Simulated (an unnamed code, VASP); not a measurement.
**Hg2C (antifluorite type (invented)) in two plane-wave programs**

One calculation is typed for both programs; each brings its own data sets. How far apart do they land? The cell is generated by rule, not measured, and may not be a known phase. The cell is taken from a series of runs on this material, whose earlier steps may have relaxed, scaled, displaced or heated it; both programs get it as it stands.

Program: the unnamed code. Level of theory: plane waves, with VASP 6.6.1 beside it; PBE. Results are calculated unless marked as measured.

## (1) The starting structure

Symmetry: Fm-3m, No. 225, cubic system. The conventional cell has a = 6.068 Å, b = 6.068 Å, c = 6.068 Å, α = 90.00°, β = 90.00°, γ = 90.00°. Nearest to C lie 8 Hg at 2.63 Å. Nearest to Hg lie 4 C at 2.63 Å. Farther neighbours are not listed.

Coordinates:

```cif
data_structure
_symmetry_space_group_name_H-M 'P 1'
_symmetry_Int_Tables_number 1
_cell_length_a 4.2909
_cell_length_b 4.2909
_cell_length_c 4.2909
_cell_angle_alpha 60.000
_cell_angle_beta 60.000
_cell_angle_gamma 60.000
_cell_volume 55.86
loop_
_atom_site_label
_atom_site_type_symbol
_atom_site_fract_x
_atom_site_fract_y
_atom_site_fract_z
_atom_site_occupancy
C1 C 0.00000 0.00000 0.00000 1
Hg2 Hg 0.25000 0.25000 0.25000 1
Hg3 Hg 0.75000 0.75000 0.75000 1
```

## (2) VASP: relaxation of cell and atoms, PBE

The relaxed volume is the usual yardstick between codes: in a stiff, nearly cubic crystal its relative difference is about their pressure difference at one cell divided by the bulk modulus.

Lines of VASP's logs that name or quote its potential files are left out.

The input, INCAR:

```
PREC     = Accurate       # precision mode
ENCUT    = 600            # plane-wave cutoff, eV
EDIFF    = 1E-6           # SCF threshold, eV
ISMEAR   = 0              # smearing method
SIGMA    = 0.1            # smearing width, eV
LREAL    = False          # projectors in reciprocal space
LASPH    = True           # aspherical terms in the spheres
NELM     = 60             # most SCF steps
ALGO     = Normal         # electronic algorithm
ISIF     = 3              # what is computed and relaxed
LWAVE    = False          # write WAVECAR
LCHARG   = False          # write CHGCAR
GGA      = PE             # functional
IBRION   = 2              # ionic algorithm
NSW      = 100            # ionic steps
EDIFFG   = -0.005         # ionic threshold
```

The input, POSCAR:

```
Hg2C
1.0
    0.0000000000      3.0341200433      3.0341200433
    3.0341200433      0.0000000000      3.0341200433
    3.0341200433      3.0341200433      0.0000000000
C Hg
1 2
Direct
    0.0000000000      0.0000000000      0.0000000000
    0.2500000000      0.2500000000      0.2500000000
    0.7500000000      0.7500000000      0.7500000000
```

The input, KPOINTS:

```
Automatic mesh
0
Gamma
  12 12 12
```

PAW data sets: C and Hg (PBE family, release 64).

Command:

```sh
$ mpirun -np 1 vasp_std > vasp.out
```

Numbers of over 12 decimals in the logs are rounded to 6 here.

The program printed:

```text
[banner, memory and clock lines left out]
POSCAR found type information on POSCAR C Hg
 POSCAR found :  2 types and       3 ions
 LDA part: xc-table for (Slater+PW92), standard interpolation
 POSCAR, INCAR and KPOINTS ok, starting setup
 FFT: planning ... GRIDC
 FFT: planning ... GRID_SOFT
 FFT: planning ... GRID
 WAVECAR not read
 entering main loop
N       E                     dE             d eps       ncg     rms          rms(c)
DAV:   1     0.221202327237E+03    0.22120E+03   -0.15842E+04  2592   0.169E+03
DAV:   2     0.266347956878E+01   -0.21854E+03   -0.21214E+03  2716   0.383E+02
DAV:   3    -0.584181381474E+01   -0.85053E+01   -0.83976E+01  3200   0.751E+01
DAV:   4    -0.593698469588E+01   -0.95171E-01   -0.94787E-01  2754   0.706E+00
DAV:   5    -0.593781293203E+01   -0.82824E-03   -0.82808E-03  2828   0.610E-01    0.101E+01
DAV:   6    -0.479235893441E+01    0.11455E+01   -0.76393E+00  3704   0.218E+01    0.833E+00
DAV:   7    -0.473235697034E+01    0.60002E-01   -0.53898E-01  2952   0.585E+00    0.496E+00
DAV:   8    -0.472740290220E+01    0.49541E-02   -0.11297E-01  2790   0.206E+00    0.440E-01
DAV:   9    -0.472153889994E+01    0.58640E-02   -0.19750E-02  3138   0.787E-01    0.132E-01
DAV:  10    -0.472159693115E+01   -0.58031E-04   -0.19520E-03  2712   0.301E-01    0.413E-02
DAV:  11    -0.472162363326E+01   -0.26702E-04   -0.55998E-05  3046   0.734E-02    0.159E-02
DAV:  12    -0.472162516839E+01   -0.15351E-05   -0.11534E-05  2808   0.389E-02    0.517E-03
DAV:  13    -0.472162512338E+01    0.45008E-07   -0.27779E-07  1484   0.404E-03
   1 F= -.47216251E+01 E0= -.47187305E+01  d E =-.472163E+01
       N       E                     dE             d eps       ncg     rms          rms(c)
DAV:   1    -0.474342914727E+01   -0.21804E-01   -0.46703E-01  2604   0.814E+00    0.104E+00
DAV:   2    -0.472424415588E+01    0.19185E-01   -0.53553E-02  2624   0.310E+00    0.410E-01
DAV:   3    -0.472245526567E+01    0.17889E-02   -0.52649E-03  2706   0.668E-01    0.366E-01
DAV:   4    -0.472225479572E+01    0.20047E-03   -0.21567E-04  2646   0.131E-01    0.164E-01
DAV:   5    -0.472221024108E+01    0.44555E-04   -0.49519E-05  2724   0.630E-02    0.376E-03
DAV:   6    -0.472221056932E+01   -0.32824E-06   -0.35094E-06  2780   0.147E-02
   2 F= -.47222106E+01 E0= -.47192970E+01  d E =-.585446E-03
       N       E                     dE             d eps       ncg     rms          rms(c)
DAV:   1    -0.472306718299E+01   -0.85694E-03   -0.17911E-02  2608   0.159E+00    0.199E-01
DAV:   2    -0.472232141589E+01    0.74577E-03   -0.20842E-03  2628   0.611E-01    0.777E-02
DAV:   3    -0.472225488167E+01    0.66534E-04   -0.20441E-04  2722   0.130E-01    0.693E-02
DAV:   4    -0.472224996974E+01    0.49119E-05   -0.76519E-06  2624   0.247E-02    0.322E-02
DAV:   5    -0.472225031450E+01   -0.34476E-06   -0.17471E-06  1542   0.121E-02
   3 F= -.47222503E+01 E0= -.47193393E+01  d E =-.625191E-03
[... lines that VASP prints between these steps are left out, but for these:]
 reached required accuracy - stopping structural energy minimisation
```

OUTCAR, selected parts (step 2):

```text
 ion  position               nearest neighbor table
   1  0.000  0.000  0.000-   3 2.63   3 2.63   3 2.63   2 2.63   3 2.63   2 2.63   2 2.63   2 2.63

   2  0.250  0.250  0.250-   1 2.63   1 2.63   1 2.63   1 2.63   3 3.03   3 3.03   3 3.03   3 3.03
                             3 3.03   3 3.03
   3  0.750  0.750  0.750-   1 2.63   1 2.63   1 2.63   1 2.63   2 3.03   2 3.03   2 3.03   2 3.03
                             2 3.03   2 3.03

----------------------------------------------------------------------------------------

  volume of cell :      55.8635

  direct lattice vectors                    reciprocal lattice vectors
     0.000000000  3.034120043  3.034120043    -0.164792425  0.164792425  0.164792425
     3.034120043  0.000000000  3.034120043     0.164792425 -0.164792425  0.164792425
     3.034120043  3.034120043  0.000000000     0.164792425  0.164792425 -0.164792425

 Following reciprocal coordinates:
            Coordinates               Weight
  0.000000  0.000000  0.000000      1.000000
  0.083333  0.000000  0.000000      8.000000
  0.166667  0.000000  0.000000      8.000000
  0.250000  0.000000  0.000000      8.000000
  0.333333  0.000000  0.000000      8.000000
  0.416667  0.000000  0.000000      8.000000
  0.500000  0.000000  0.000000      4.000000
  0.083333  0.083333  0.000000      6.000000
  0.166667  0.083333  0.000000     24.000000
  0.250000  0.083333  0.000000     24.000000
  0.333333  0.083333  0.000000     24.000000
  0.416667  0.083333  0.000000     24.000000
  0.500000  0.083333  0.000000     24.000000
 -0.416667  0.083333  0.000000     24.000000
 -0.333333  0.083333  0.000000     24.000000
 -0.250000  0.083333  0.000000     24.000000
 -0.166667  0.083333  0.000000     24.000000
 -0.083333  0.083333  0.000000     12.000000
  0.166667  0.166667  0.000000      6.000000
  0.250000  0.166667  0.000000     24.000000
  0.333333  0.166667  0.000000     24.000000
[...]
18       8.7409      0.00000

 k-point    14 :      -0.4167    0.0833    0.0000
  band No.  band energies     occupation
      1      -7.6299      2.00000
      2      -4.4681      2.00000
      3      -4.3453      2.00000
      4      -4.1503      2.00000
      5      -4.0668      2.00000
      6      -3.9917      2.00000
      7      -3.8252      2.00000
      8      -3.6951      2.00000
      9      -3.5553      2.00000
     10      -3.5276      2.00000
     11      -3.2730      2.00000
     12      -2.3822      2.00000
     13       1.0369      2.00000
     14       2.7889      2.00000
     15       3.0666      1.69868
     16       6.5373      0.00000
     17       7.7790      0.00000
     18       8.8907      0.00000

 k-point    15 :      -0.3333    0.0833    0.0000
  band No.  band energies     occupation
      1      -7.7861      2.00000
      2      -4.6899      2.00000
      3      -4.5230      2.00000
      4      -4.3277      2.00000
      5      -4.2636      2.00000
      6      -4.2424      2.00000
      7      -3.5924      2.00000
      8      -3.5500      2.00000
      9      -3.4117      2.00000
     10      -3.3987      2.00000
     11      -3.2322      2.00000
     12      -1.5018      2.00000
     13       1.1420      2.00000
     14       2.9292      1.99708
     15       3.0850      1.56099
     16       6.0833      0.00000
     17       7.6994      0.00000
     18       8.9242      0.00000

 k-point    16 :      -0.2500    0.0833    0.0000
  band No.  band energies     occupation
      1      -8.0242      2.00000
      2      -4.8620      2.00000
      3      -4.7084      2.00000
      4      -4.5955      2.00000
      5      -4.4795      2.00000
      6      -4.4644      2.00000
      7      -3.4525      2.00000
      8      -3.3143      2.00000
      9      -3.2681      2.00000
     10      -3.2184      2.00000
     11      -2.9273      2.00000
     12      -0.6810      2.00000
     13       1.4805      2.00000
     14       3.1070      1.35648
     15       3.1678      0.69107
     16       5.5238      0.00000
     17       7.5782      0.00000
     18       8.6591      0.00000

 [... further k-points ...]

------------------------ aborting loop because EDIFF is reached ----------------------------------------

  FORCE on cell =-STRESS in cart. coord.  units (eV):
  Direction    XX          YY          ZZ          XY          YZ          ZX
  --------------------------------------------------------------------------------------
  augment    72.07224    72.07224    72.07224    -0.00000    -0.00000    -0.00000
  -------------------------------------------------------------------------------------
  Total       -0.0038025     -0.0038025     -0.0038025      0.0000000     -0.0000000      0.0000000
  in kB       -0.1082897     -0.1082897     -0.1082897      0.0000000     -0.0000000      0.0000000
  external PRESSURE =      -0.1082897 kB  Pullay stress =       0.0000000 kB

 VOLUME and BASIS-vectors are now :
 -----------------------------------------------------------------------------
  energy-cutoff  :      600.00
  volume of cell :       56.26
      direct lattice vectors                 reciprocal lattice vectors
    -0.000000000  3.041261214  3.041261214    -0.164405477  0.164405477  0.164405477
     3.041261214 -0.000000000  3.041261214     0.164405477 -0.164405477  0.164405477
     3.041261214  3.041261214 -0.000000000     0.164405477  0.164405477 -0.164405477

 POSITION                                       TOTAL-FORCE (eV/Angst)
 -----------------------------------------------------------------------------------
      0.00000      0.00000      0.00000        -0.000000      0.000000      0.000000
      1.52063      1.52063      1.52063        -0.000000     -0.000000     -0.000000
      4.56189      4.56189      4.56189         0.000000      0.000000      0.000000
 -----------------------------------------------------------------------------------
    total drift:                                0.000000      0.000000      0.000000

  FREE ENERGIE OF THE ION-ELECTRON SYSTEM (eV)
  ---------------------------------------------------
  free  energy   TOTEN  =        -4.7222503145 eV

  energy  without entropy=       -4.7164282471  energy(sigma->0) =       -4.71933928

 reached required accuracy - stopping structural energy minimisation

[... 8 further parts left out ...]
```

CONTCAR:

```
Hg2C
   1.00000000000000
    -0.0000000000000000    3.0412612135475836    3.0412612135475836
     3.0412612135475836   -0.0000000000000000    3.0412612135475836
     3.0412612135475836    3.0412612135475836   -0.0000000000000000
  C               Hg
     1     2
Direct
     0.0000000000000000    0.0000000000000000    0.0000000000000000
     0.2500000000000000    0.2500000000000000    0.2500000000000000
     0.7500000000000000    0.7500000000000000    0.7500000000000000
```

(Part 1 of 2 ends here.)

[Lines on the potential files, build, host, timing and source positions are cut from VASP's logs without a mark.]

[Logs are printed without paths, hosts, clocks, repeated set-up lines and the standing remarks that a program may print on its own settings, such as how far it seeks lower states.]

[Hosts, paths, dates, database ids (printed as entryN), source tags and the programs' standing remarks are cut or masked in the printed files.]

[VASP runs that did not converge can be left out without a line of their own.]
